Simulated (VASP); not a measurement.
# BHO₂: constrained molecular dynamics, by held coordinates

BHO₂, molecule in box, 4 atoms in the cell. PBE, constrained or biased molecular dynamics; PAW potentials O, B, H (PBE set).

| Held coordinates | MD steps done | Largest error of a constraint | Time (s) |
|---|---|---|---|
| R 2 3 | 40 | 0.00000490 | 154 |
| R 2 4 | 40 | 0.00000500 | 121 |
| A 3 2 4 | 40 | 0.00000500 | 140 |
| M 2 3 4 | 40 | 0.00000490 | 132 |
| P 2 3 2 4 | 40 | 0.00000470 | 125 |
| W 2 3 1.59 9 14 | 40 | 0.00000500 | 141 |
| cX 2 | 40 | 0.00000490 | 147 |
| X 3 | 40 | 0.00000480 | 125 |
| difference of two bonds | 40 | 0.00000500 | 121 |
| norm of two bonds | 40 | 0.00000500 | 126 |
| coordination number | 40 | 0.00000480 | 129 |

Limits: the run is only 0.04 ps long, so its averages are rough.

## Input of the first row

INCAR:
```
SYSTEM = BHO2
PREC     = Normal         ! precision mode
EDIFF    = 1E-5           ! SCF threshold, eV
LREAL    = .False.        ! projectors in reciprocal space
ALGO     = Normal         ! electronic algorithm
NELMIN   = 4            
ISYM     = 0            
LWAVE    = .False.        ! write WAVECAR
LCHARG   = .False.        ! write CHGCAR
IBRION   = 0              ! ionic algorithm
ISIF     = 2              ! what is computed and relaxed
TEBEG    = 350          
POTIM    = 1.0            ! step
RANDOM_SEED= 533677 0 0   
ENCUT    = 400            ! plane-wave cutoff, eV
ISMEAR   = 0              ! smearing method
SIGMA    = 0.02           ! smearing width, eV
MDALGO   = 2            
SMASS    = 0            
LBLUEOUT = .True.       
NSW      = 40             ! ionic steps
```

KPOINTS:
```
k-points
0
Gamma
  1 1 1
```

ICONST:
```
R 2 3 0
R 2 4 7
A 3 2 4 7
M 2 3 4 7
P 2 3 2 4 7
W 2 3 1.59 9 14 7
cX 2 7
X 3 7
```

POSCAR:
```
BHO2
1.0
    9.0000000000      0.0000000000      0.0000000000
    0.0000000000      8.0000000000      0.0000000000
    0.0000000000      0.0000000000      8.0000000000
O B H
2 1 1
Direct
    0.3490333300      0.5548125000      0.5758875000
    0.6125666700      0.4516250000      0.5359000000
    0.4747222300      0.5058750000      0.5533999900
    0.6509666700      0.4451875000      0.4241125000
```

Commands:
```
cat potpaw_PBE.64/O/POTCAR potpaw_PBE.64/B/POTCAR potpaw_PBE.64/H/POTCAR > POTCAR
mpirun -np 1 vasp_gam > vasp.out
```

ICONST of row 11:
```
R 2 3 0
R 2 4 0
D 1.3 1.3 0
```

VASP 6.6.1 took 154 s on 1 core (AMD EPYC 7R43 (Zen 3)), a shared host.
